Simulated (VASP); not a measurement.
All values below come from HSE06 screened hybrid, VASP's PBE PAW potentials (set 64) (plane waves; VASP).

VASP ran on this input.

### KPOINTS
```
K-points
0
G
  1 1 1
0 0 0
```

**INCAR**
```
SYSTEM=Ga32P31
PREC=Normal; ENCUT=400; LREAL=Auto
LASPH=.TRUE.; ISYM=0; NELECT=252.0
EDIFF=1E-5; NELM=50; NELMIN=4
ALGO=Normal; LMAXMIX=4
ISMEAR=0; SIGMA=0.05
GGA=PE; LHFCALC=.TRUE.; AEXX=0.25
HFSCREEN=0.2; PRECFOCK=Fast
ISPIN=2; MAGMOM=63*0.0317; NUPDOWN=2
ISIF=0
LWAVE=.FALSE.; LCHARG=.FALSE.; LORBIT=10
```

### POSCAR
```
Ga32P31
1
   11.0671092084     0.0000000000     0.0000000000
    0.0000000000    11.0671092084     0.0000000000
    0.0000000000     0.0000000000    11.0671092084
Ga P
32 31
Direct
  0.5006436329   0.0001967063   0.0035716937
  0.7496774409   0.2479080479   0.9989032063
  0.7485606338   0.0032761365   0.2514191513
  0.9991267874   0.9996159654   0.9997864555
  0.2499389595   0.2502143658   0.9998048681
  0.5008108096   0.5020770887   0.0001325475
  0.7492028148   0.7493401042   0.0035050481
  0.2527968965   0.0001510378   0.2502885768
  0.5087491143   0.2713155474   0.2589853053
  0.7427424222   0.4767938816   0.2614085842
  0.5008546361   0.0039011381   0.4983142721
  0.7396444283   0.2747172044   0.4905540341
  0.7488953595   0.0003103235   0.7467758486
  0.9996067439   0.4999871267   0.0015019153
  0.2506668295   0.7492124257   0.0002066702
  0.0003323987   0.2475765619   0.2497074124
  0.2503089732   0.5012871399   0.2506999637
  0.5019033104   0.7451038680   0.2513130193
  0.9960682473   0.0010856498   0.4991078392
  0.2487986495   0.2478764336   0.4994723022
  0.5117775438   0.4765549806   0.4924756671
  0.7487432851   0.7472367530   0.4989764970
  0.2500554199   0.9996585587   0.7492594780
  0.4996827718   0.2472862110   0.7507848706
  0.7500670597   0.5023393035   0.7513446436
  0.9975057287   0.7498094183   0.2506346370
  0.0012516071   0.5031403758   0.4999032862
  0.2539001343   0.7495439795   0.4985119689
  0.9987268624   0.2502250177   0.7486423102
  0.2512262625   0.4997289732   0.7490057499
  0.5006271805   0.7495234783   0.7472659819
  0.0001426461   0.7495770820   0.7495256997
  0.6233380872   0.1296941144   0.1285270919
  0.8768614332   0.3700797914   0.1228447265
  0.8701537435   0.1307678126   0.3768960642
  0.1263767754   0.1234115851   0.1247199973
  0.3730559996   0.3789470997   0.1225973106
  0.6281628678   0.6186498756   0.1298887216
  0.8733092143   0.8771548715   0.1268005283
  0.3779537544   0.1297162700   0.3728323602
  0.8719580385   0.6211359309   0.3737141109
  0.6266430712   0.1303339625   0.6206698346
  0.8768458772   0.3807149987   0.6266018026
  0.8743670294   0.1235704549   0.8728959538
  0.1240659536   0.6259932190   0.1260158663
  0.3768577544   0.8718832706   0.1268527648
  0.1245505645   0.3749290475   0.3747479902
  0.3802616968   0.6184748271   0.3775595062
  0.6245863688   0.8748067019   0.3748957502
  0.1230339194   0.1236314203   0.6244456342
  0.3732115614   0.3697998780   0.6265301397
  0.6238597459   0.6206217017   0.6219361116
  0.8735299371   0.8729424751   0.6235719708
  0.3747965535   0.1231071283   0.8767864610
  0.6246503061   0.3748848574   0.8748142864
  0.8750680714   0.6265629905   0.8771894885
  0.1249373354   0.8754271442   0.3749451759
  0.1276803313   0.6266684488   0.6244285940
  0.3768072752   0.8770829409   0.6232112371
  0.1244927184   0.3753247865   0.8743112575
  0.3758801348   0.6257873217   0.8735304110
  0.6247641022   0.8748477810   0.8752613661
  0.1251331884   0.8745214075   0.8750529823
```

POTCAR, in this order: Ga P (PBE.64 set). Program: vasp_gam. Read from the step before: WAVECAR.

Output

OUTCAR:
```
 ion  position               nearest neighbor table
   1  0.501  0.000  0.004-  46 2.40  54 2.40  33 2.41  62 2.41
   2  0.750  0.248  0.999-  34 2.39  33 2.39  44 2.40  55 2.40
   3  0.749  0.003  0.251-  33 2.39  35 2.39  39 2.40  49 2.40
   4  0.999  1.000  1.000-  39 2.40  44 2.40  63 2.40  36 2.40
   5  0.250  0.250  1.000-  37 2.39  54 2.40  36 2.40  60 2.40
   6  0.501  0.502  0.000-  37 2.39  38 2.39  61 2.40  55 2.40
   7  0.749  0.749  0.004-  56 2.40  39 2.40  62 2.42  38 2.42
   8  0.253  0.000  0.250-  36 2.40  46 2.40  57 2.41  40 2.41
   9  0.509  0.271  0.259-  37 2.44  40 2.48  33 2.48
  10  0.743  0.477  0.261-  34 2.44  41 2.48  38 2.49
  11  0.501  0.004  0.498-  40 2.39  42 2.39  59 2.40  49 2.40
  12  0.740  0.275  0.491-  43 2.44  42 2.49  35 2.49
  13  0.749  0.000  0.747-  44 2.40  53 2.40  62 2.42  42 2.42
  14  1.000  0.500  0.002-  34 2.39  45 2.40  56 2.40  60 2.41
  15  0.251  0.749  0.000-  61 2.40  46 2.40  45 2.40  63 2.40
  16  0.000  0.248  0.250-  34 2.38  35 2.39  36 2.40  47 2.41
  17  0.250  0.501  0.251-  37 2.39  48 2.39  45 2.40  47 2.40
  18  0.502  0.745  0.251-  38 2.39  48 2.39  49 2.40  46 2.40
  19  0.996  0.001  0.499-  50 2.40  53 2.40  35 2.41  57 2.42
  20  0.249  0.248  0.499-  51 2.39  40 2.39  50 2.40  47 2.40
  21  0.512  0.477  0.492-  51 2.44  52 2.48  48 2.49
  22  0.749  0.747  0.499-  52 2.39  41 2.39  53 2.40  49 2.40
  23  0.250  1.000  0.749-  59 2.40  54 2.40  50 2.40  63 2.40
  24  0.500  0.247  0.751-  51 2.39  42 2.39  54 2.40  55 2.41
...
```

OSZICAR:
```
       N       E                     dE             d eps       ncg     rms          rms(c)
DAV:   1    -0.328094297672E+03   -0.32809E+03   -0.16832E+01   640   0.107E+01    0.105E+01
DAV:   2    -0.328225697545E+03   -0.13140E+00   -0.55795E-01   696   0.124E+00    0.696E+00
DAV:   3    -0.328195161326E+03    0.30536E-01   -0.31052E-02   728   0.306E-01    0.404E+00
DAV:   4    -0.328181083986E+03    0.14077E-01   -0.90319E-03   720   0.166E-01    0.227E+00
DAV:   5    -0.328176181903E+03    0.49021E-02   -0.28745E-03   728   0.920E-02    0.125E+00
DAV:   6    -0.328174451373E+03    0.17305E-02   -0.74405E-04   712   0.501E-02    0.689E-01
DAV:   7    -0.328173841302E+03    0.61007E-03   -0.23602E-04   744   0.299E-02    0.373E-01
DAV:   8    -0.328173637224E+03    0.20408E-03   -0.85171E-05   712   0.185E-02    0.199E-01
DAV:   9    -0.328173572318E+03    0.64906E-04   -0.28547E-05   536   0.111E-02    0.108E-01
DAV:  10    -0.328173553525E+03    0.18793E-04   -0.12322E-05   392   0.758E-03    0.553E-02
DAV:  11    -0.328173549213E+03    0.43114E-05   -0.45941E-06   360   0.441E-03
   1 F= -.32817355E+03 E0= -.32817355E+03  d E =-.387229E-12  mag=     2.0000
```

OUTCAR:
```
------------------------ aborting loop because EDIFF is reached ----------------------------------------
  volume of cell :     1355.51
      direct lattice vectors                 reciprocal lattice vectors
    11.067109208  0.000000000  0.000000000     0.090357832  0.000000000  0.000000000
     0.000000000 11.067109208  0.000000000     0.000000000  0.090357832  0.000000000
     0.000000000  0.000000000 11.067109208     0.000000000  0.000000000  0.090357832
  FREE ENERGIE OF THE ION-ELECTRON SYSTEM (eV)
  ---------------------------------------------------
  free  energy   TOTEN  =      -328.1735492135 eV

  energy  without entropy=     -328.1735492135  energy(sigma->0) =     -328.17354921

  exchange ACFDT corr.  =         0.00000000  see jH, gK, PRB 81, 115126

 total charge

# of ion       s       p       d       tot
------------------------------------------
    1        1.084   1.258   0.165   2.507
    2        1.078   1.288   0.171   2.538
    3        1.078   1.283   0.170   2.530
    4        1.078   1.275   0.167   2.520
    5        1.082   1.274   0.169   2.525
    6        1.079   1.288   0.171   2.538
    7        1.084   1.255   0.164   2.503
    8        1.084   1.259   0.165   2.508
    9        1.162   0.990   0.109   2.261
   10        1.155   0.985   0.110   2.250
   11        1.078   1.282   0.170   2.529
   12        1.141   0.980   0.110   2.231
   13        1.084   1.255   0.164   2.504
   14        1.082   1.274   0.169   2.525
   15        1.078   1.275   0.168   2.521
   16        1.079   1.288   0.171   2.537
   17        1.079   1.287   0.171   2.537
   18        1.078   1.281   0.170   2.529
   19        1.084   1.255   0.164   2.503
   20        1.079   1.289   0.171   2.539
   21        1.150   0.985   0.110   2.245
   22        1.078   1.284   0.171   2.533
   23        1.078   1.274   0.167   2.520
   24        1.079   1.288   0.171   2.537
   25        1.079   1.290   0.171   2.539
   26        1.084   1.261   0.166   2.510
   27        1.079   1.290   0.171   2.540
   28        1.084   1.253   0.164   2.501
   29        1.082   1.273   0.168   2.523
   30        1.082   1.273   0.168   2.524
   31        1.084   1.260   0.166   2.510
   32        1.078   1.274   0.167   2.520
   33        1.016   1.513   0.000   2.528
   34        1.012   1.531   0.000   2.543
   35        1.016   1.509   0.000   2.525
   36        1.009   1.535   0.000   2.544
   37        1.012   1.530   0.000   2.542
   38        1.016   1.510   0.000   2.526
   39        1.009   1.535   0.000   2.544
   40        1.015   1.514   0.000   2.529
   41        1.015   1.514   0.000   2.529
   42        1.016   1.510   0.000   2.525
   43        1.012   1.530   0.000   2.542
   44        1.009   1.536   0.000   2.545
   45        1.009   1.536   0.000   2.544
   46        1.009   1.533   0.000   2.542
   47        1.007   1.534   0.000   2.541
   48        1.016   1.509   0.000   2.525
   49        1.007   1.535   0.000   2.542
   50        1.009   1.536   0.000   2.545
   51        1.012   1.530   0.000   2.542
   52        1.015   1.514   0.000   2.529
   53        1.009   1.535   0.000   2.544
   54        1.009   1.536   0.000   2.544
   55        1.007   1.534   0.000   2.541
   56        1.009   1.536   0.000   2.545
   57        1.018   1.513   0.000   2.531
   58        1.009   1.537   0.000   2.546
   59        1.009   1.535   0.000   2.544
   60        1.017   1.524   0.000   2.541
   61        1.009   1.536   0.000   2.545
   62        1.018   1.513   0.000   2.531
   63        1.008   1.535   0.000   2.543
--------------------------------------------------
tot         66.226  86.951   5.149 158.326

 magnetization (x)

# of ion       s       p       d       tot
------------------------------------------
    1        0.002   0.006   0.002   0.010
    2       -0.001  -0.002   0.001  -0.002
    3       -0.001  -0.001   0.001  -0.001
    4       -0.000   0.000   0.000   0.000
    5       -0.001   0.008   0.003   0.011
    6       -0.001  -0.002   0.001  -0.002
    7        0.002   0.005   0.002   0.008
    8        0.002   0.007   0.002   0.011
    9        0.120   0.096   0.004   0.219
   10        0.107   0.082   0.005   0.194
   11       -0.001  -0.001   0.001  -0.001
   12        0.081   0.062   0.007   0.150
   13        0.001   0.004   0.001   0.007
   14       -0.001   0.008   0.003   0.010
   15       -0.000   0.000   0.000   0.000
   16       -0.001  -0.002   0.001  -0.002
   17       -0.001  -0.002   0.001  -0.002
   18       -0.001  -0.001   0.001  -0.001
   19        0.001   0.004   0.001   0.007
   20       -0.001  -0.002   0.001  -0.002
   21        0.098   0.076   0.005   0.179
   22       -0.001  -0.001   0.002  -0.001
...
```
(Selected blocks of OUTCAR.)

The cell is charged, with a uniform compensating background. The supercell is sampled at Γ alone, which is coarse: total energies, pressure and levels can be off, energies of defects by several tenths of an eV.

The cell is a supercell with a defect, built from GaP (zinc blende): vac_P, charge -1. The total moment is held at 2 μB (a triplet) by NUPDOWN; a singlet isn't tried here and may lie lower, so this need not be the ground state. The cell's shape comes from a PBE relaxation.
